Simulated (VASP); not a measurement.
Consider the following.

```
CELL_PARAMETERS angstrom
      0.00000     2.34315     2.29965
      2.38075     0.00000     2.29965
      2.38075     2.34315     0.00000
ATOMIC_POSITIONS crystal
  Na 0.00000 0.00000 0.00000
  F  0.48603 0.51397 0.51397
```

Computed with PBE GGA, VASP's PBE PAW potentials (set 64) (plane waves; VASP). Run with 520 eV cut-off, 9×9×9 Γ-centred mesh, Gaussian smearing of 0.050 eV, potentials Na_pv F.

Q: Give the stress tensor in GPa (positive for a compressed cell).

A: 
```
-0.35   0.00   0.00
 0.00   0.34   0.00
 0.00   0.00   1.89
```
The pressure is its mean diagonal, 0.63 GPa.

The compound is NaF in the rock salt structure. The cell was not relaxed at this level, atoms are displaced from their ideal sites.
